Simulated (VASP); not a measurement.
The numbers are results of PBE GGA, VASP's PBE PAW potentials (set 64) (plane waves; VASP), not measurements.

VASP input:

**INCAR**
```
! general
SYSTEM    =AlZn35O36
PREC      =Normal
ENCUT     =400
LREAL     =Auto
LASPH     =.TRUE.
ISYM      =0
NELECT    =641.0

! electronic loop
EDIFF     =1E-6
NELM      =100
NELMIN    =4
ALGO      =Fast
LMAXMIX   =4

! smearing
ISMEAR    =0
SIGMA     =0.05

! functional
GGA       =PE

! spin
ISPIN     =2
MAGMOM    =72*0.0139
NUPDOWN   =1

! output
LWAVE     =.TRUE.
LCHARG    =.FALSE.
LORBIT    =11

! other
LHYPERFINE=.TRUE.
```

**KPOINTS**
```
Automatic mesh
0
Gamma
  1 1 1
```

File POSCAR:
```
AlZn35O36
1
    4.9323206951    -8.5430314022     0.0000000000
    4.9323206951     8.5430314022     0.0000000000
    0.0000000000     0.0000000000    10.5847754187
Zn O Al
35 36 1
Direct
  0.2220273845   0.1107184859   0.2506478268
  0.1113498544   0.2225642583   0.0005676046
  0.2221037763   0.1108332007   0.7513819089
  0.1111546797   0.2216234957   0.5006798493
  0.2227420563   0.4447256510   0.2503347092
  0.1113237698   0.5554830947   0.0005615383
  0.2218368935   0.4443104975   0.7506730742
  0.1109903575   0.5561326020   0.5006731598
  0.2220224697   0.7779500346   0.2506517933
  0.1110972461   0.8888709079   0.0002658730
  0.2221438604   0.7779442351   0.7514209896
  0.1109711557   0.8886788464   0.5002939800
  0.5560918039   0.1113549848   0.2506075494
  0.4445898872   0.2226035479   0.0006881872
  0.5554098390   0.1110564871   0.7512257940
  0.4435912566   0.2215003706   0.5007189599
  0.5550789746   0.4447222342   0.2505736208
  0.4445571726   0.5556655109   0.0004478784
  0.5556424305   0.4442921087   0.7506202112
  0.5552080817   0.7770936391   0.2508325454
  0.4445979880   0.8886275164   0.0008899070
  0.5557178845   0.7781011037   0.7506311469
  0.4437611619   0.8886260290   0.5007520753
  0.8885801974   0.1113274891   0.2505973820
  0.7777629673   0.2222369054   0.0001511656
  0.8889954759   0.1110681948   0.7512168191
  0.7777397145   0.2221636415   0.5014149578
  0.8885556843   0.4439234420   0.2505899102
  0.7773751992   0.5554241690   0.0007452960
  0.8889273807   0.4446282203   0.7511124255
  0.7776558999   0.5559793689   0.5005984804
  0.8892696190   0.7779219416   0.2506671396
  0.7773744533   0.8886080142   0.0008535795
  0.8891265617   0.7778251642   0.7514394653
  0.7781326542   0.8884549164   0.5008167975
  0.2225342243   0.1118461799   0.4398869976
  0.1116696840   0.2234711999   0.1914746420
  0.2223517726   0.1112822764   0.9405106984
  0.1119030200   0.2231489216   0.6893716414
  0.2438913612   0.4552891578   0.4456831617
  0.1115977810   0.5548720826   0.1914616833
  0.2230503998   0.4448778190   0.9383323505
  0.1118113380   0.5554671137   0.6893510156
  0.2226730328   0.7772321472   0.4398767109
  0.1110814921   0.8888705636   0.1901350433
  0.2224241761   0.7777585633   0.9405423588
  0.1110865001   0.8888679557   0.6898395353
  0.5550673826   0.1107466542   0.4404188589
  0.4451563880   0.2235113256   0.1915682473
  0.5551527472   0.1108532208   0.9404818440
  0.4445802109   0.2231029919   0.6893735189
  0.5439865770   0.4551771249   0.4457724122
  0.4443807270   0.5555931249   0.1906030126
  0.5551761958   0.4448169274   0.9382683309
  0.4443148283   0.5555565985   0.6706902055
  0.5444463989   0.7555489068   0.4459722530
  0.4451829158   0.8882294435   0.1917367584
  0.5551992915   0.7770625641   0.9382778910
  0.4445786584   0.8881991276   0.6893913403
  0.8889244335   0.1106657906   0.4404428194
  0.7777569537   0.2222265601   0.1898595463
  0.8890109479   0.1108525899   0.9404869436
  0.7777746024   0.2222450931   0.6907267453
  0.8887939417   0.4448061808   0.4404217418
  0.7763025125   0.5547845285   0.1916009786
  0.8890211043   0.4448155154   0.9403887244
  0.7767824915   0.5553889760   0.6893017399
  0.8878386058   0.7771022234   0.4398813653
  0.7763295470   0.8881608595   0.1917136668
  0.8886623493   0.7776607289   0.9405837399
  0.7769450407   0.8881709457   0.6894518273
  0.4440265740   0.5553017078   0.5004280483
```

POTCAR, in this order: Zn O Al (PBE.64 set). Program: vasp_gam. Read from the step before: WAVECAR.

What VASP printed:

File OSZICAR:
```
       N       E                     dE             d eps       ncg     rms          rms(c)
DAV:   1    -0.320878081127E+03   -0.32088E+03   -0.12173E-05  1688   0.577E-02    0.537E-03
RMM:   2    -0.320878079895E+03    0.12319E-05   -0.91194E-06  1691   0.800E-03    0.476E-03
RMM:   3    -0.320878079099E+03    0.79619E-06   -0.24407E-06  1201   0.407E-03    0.147E-03
RMM:   4    -0.320878078769E+03    0.32970E-06   -0.73576E-07  1117   0.134E-03
   1 F= -.32087808E+03 E0= -.32086976E+03  d E =-.166367E-01  mag=     1.0000
```

**OUTCAR**
```
------------------------ aborting loop because EDIFF is reached ----------------------------------------
  FORCE on cell =-STRESS in cart. coord.  units (eV):
  Direction    XX          YY          ZZ          XY          YZ          ZX
  --------------------------------------------------------------------------------------
  Total       -2.0842872     -1.5984465     -2.3738013      0.0108257     -0.0043630     -0.0106116
  in kB       -3.7436324     -2.8710035     -4.2636348      0.0194443     -0.0078364     -0.0190597
  external PRESSURE =      -3.6260902 kB  Pullay stress =       0.0000000 kB
  volume of cell :      892.02
      direct lattice vectors                 reciprocal lattice vectors
     4.932320695 -8.543031402  0.000000000     0.101372159 -0.058527234  0.000000000
     4.932320695  8.543031402  0.000000000     0.101372159  0.058527234  0.000000000
     0.000000000  0.000000000 10.584775419     0.000000000  0.000000000  0.094475316
 POSITION                                       TOTAL-FORCE (eV/Angst)
 -----------------------------------------------------------------------------------
      1.64121     -0.95092      2.65305        -0.003286     -0.000753     -0.013346
      1.64697      0.95011      0.00601        -0.000737      0.002454      0.008040
      1.64215     -0.95059      7.95321        -0.000444      0.001029      0.009466
      1.64137      0.94374      5.29958        -0.004588     -0.004242     -0.000219
      3.29216      1.89641      2.64974        -0.004957      0.003984      0.005470
      3.28891      3.79447      0.00594        -0.003782     -0.002129      0.007214
      3.28565      1.90060      7.94571        -0.006409      0.003792      0.005448
      3.29046      3.80286      5.29951         0.001524      0.003426     -0.000994
      4.93219      4.74931      2.65309        -0.001581      0.003499     -0.013390
      4.93216      6.64454      0.00281         0.000460      0.000472     -0.002662
      4.93276      4.74822      7.95362        -0.000694      0.001133      0.008880
      4.93059      6.64398      5.29550         0.001433      0.002025     -0.002367
      3.29206     -3.79940      2.65262         0.008810     -0.002782     -0.006885
      3.29081     -1.89644      0.00728         0.000971     -0.003056      0.005382
      3.28723     -3.79612      7.95156        -0.000883     -0.001953      0.009558
      3.28045     -1.89733      5.30000        -0.004770     -0.003195     -0.001990
      4.93134     -0.94278      2.65227        -0.000673     -0.013380     -0.005669
      4.93342      0.94920      0.00474        -0.002108      0.000725     -0.002022
      4.93200     -0.95127      7.94515        -0.000580     -0.006402      0.007313
      6.57134      1.89558      2.65501         0.008174      0.004497     -0.012916
      6.57590      3.79336      0.00942         0.002538      0.000032      0.002859
      6.57882      1.89983      7.94526         0.006575      0.005124      0.006273
      6.57176      3.80049      5.30035        -0.001269      0.007279      0.000182
      4.93187     -6.64009      2.65252         0.001074      0.008008     -0.007305
      4.93232     -4.74588      0.00160         0.000330      0.000166     -0.009628
      4.93263     -6.64586      7.95146        -0.002969     -0.000473      0.008783
      4.93184     -4.74630      5.30736        -0.002826      0.000057      0.018732
      6.57221     -3.79851      2.65244        -0.008375     -0.004737     -0.008106
      6.57379     -1.89613      0.00789        -0.002907     -0.003035      0.004413
      6.57752     -3.79566      7.95036        -0.002392     -0.000434      0.014931
      6.57792     -1.89379      5.29872         0.009553     -0.012091      0.002550
      8.22312     -0.95125      2.65326         0.001360     -0.001090     -0.014070
      8.21716      0.95027      0.00903         0.000987      0.003990      0.004004
      8.22194     -0.95085      7.95382        -0.000039      0.000323      0.009917
      8.22014      0.94249      5.30103         0.008836      0.000590     -0.001661
      1.64927     -0.94561      4.65611        -0.006473     -0.003604     -0.002240
      1.65302      0.95512      2.02672         0.001753      0.001465      0.008327
      1.64559     -0.94887      9.95509         0.007298      0.005041     -0.005403
      1.65258      0.95038      7.29684        -0.012761     -0.003907     -0.001849
      3.44858      1.80598      4.71746        -0.012610      0.005479      0.003532
      3.28724      3.78691      2.02658        -0.000282     -0.001778      0.007755
      3.29444      1.89508      9.93204         0.005455     -0.002659     -0.007951
      3.29123      3.79017      7.29663        -0.000561      0.013227     -0.002525
      4.93185      4.73762      4.65600        -0.001524      0.009898     -0.001016
      4.93208      6.64468      2.01254        -0.000191     -0.000188      0.002903
      4.93322      4.74424      9.95543        -0.002160     -0.008023     -0.004963
      4.93210      6.64461      7.30180        -0.001514      0.000446     -0.008648
      3.28401     -3.79585      4.66173         0.006662      0.000189      0.000458
      3.29808     -1.89352      2.02771         0.001790      0.002888      0.006534
      3.28496     -3.79566      9.95479        -0.004714      0.003782     -0.008005
      3.29323     -1.89209      7.29686        -0.010025     -0.007102     -0.002926
      4.92820     -0.75870      4.71840         0.005139     -0.021096      0.000604
      4.93219      0.95009      2.01749        -0.000113      0.000280     -0.004662
      4.93229     -0.94280      9.93136        -0.000596      0.007752     -0.004883
      4.93169      0.95034      7.09911        -0.003321     -0.001185      0.014639
      6.41199      1.80346      4.72052         0.014810      0.010353     -0.003839
      6.57682      3.78496      2.02949        -0.001168      0.002873      0.002765
      6.57114      1.89538      9.93146        -0.007206     -0.004186     -0.004006
      6.57369      3.78986      7.29705         0.000157      0.010183     -0.002195
      4.93030     -6.64869      4.66199         0.002518      0.005935     -0.001450
      4.93224     -4.74591      2.00962         0.000156     -0.001569     -0.002778
      4.93165     -6.64783      9.95484         0.002050     -0.006462     -0.009575
      4.93242     -4.74591      7.31119        -0.001288     -0.001922      0.006411
      6.57774     -3.79300      4.66177        -0.003420     -0.006865     -0.002240
      6.56535     -1.89244      2.02805        -0.002712      0.001042      0.006574
      6.57891     -3.79486      9.95380         0.006703      0.001925     -0.007806
      6.57070     -1.89137      7.29610         0.009686     -0.005801     -0.003257
      8.21202     -0.94602      4.65605         0.006293     -0.003123     -0.000833
      8.20980      0.95538      2.02925         0.001151     -0.000046      0.003514
      8.21884     -0.94829      9.95587        -0.007505      0.003334     -0.005964
      8.21289      0.95021      7.29769         0.006266     -0.005003     -0.001735
      4.92901      0.95063      5.29692         0.005899      0.005573      0.000548
 -----------------------------------------------------------------------------------
    total drift:                                0.008070     -0.007459      0.205447
  FREE ENERGIE OF THE ION-ELECTRON SYSTEM (eV)
  ---------------------------------------------------
  free  energy   TOTEN  =      -320.8780787695 eV

  energy  without entropy=     -320.8614421169  energy(sigma->0) =     -320.86976044

 total charge

# of ion       s       p       d       tot
------------------------------------------
    1        0.459   0.457   9.891  10.807
    2        0.462   0.450   9.888  10.801
    3        0.458   0.453   9.889  10.801
    4        0.462   0.440   9.883  10.785
    5        0.458   0.449   9.888  10.794
    6        0.463   0.450   9.888  10.801
    7        0.458   0.445   9.886  10.789
    8        0.462   0.440   9.883  10.785
    9        0.459   0.457   9.891  10.807
   10        0.463   0.457   9.890  10.810
   11        0.458   0.453   9.889  10.801
   12        0.463   0.450   9.887  10.800
...
```
(Selected blocks of OUTCAR.)

At this cut-off the stress carries a Pulay error, which pulls relaxed volumes low. The cell is charged, with a uniform compensating background.  The supercell is sampled at Γ alone, which is coarse: total energies, pressure and levels can be off, energies of defects by several tenths of an eV.

The cell is a supercell with a defect, built from ZnO (wurtzite): Al_Zn, charge -2. Al on a Zn site is a donor, and the added electrons go into conduction-band states spread over the cell, so this is not a localised -2 state of the defect.
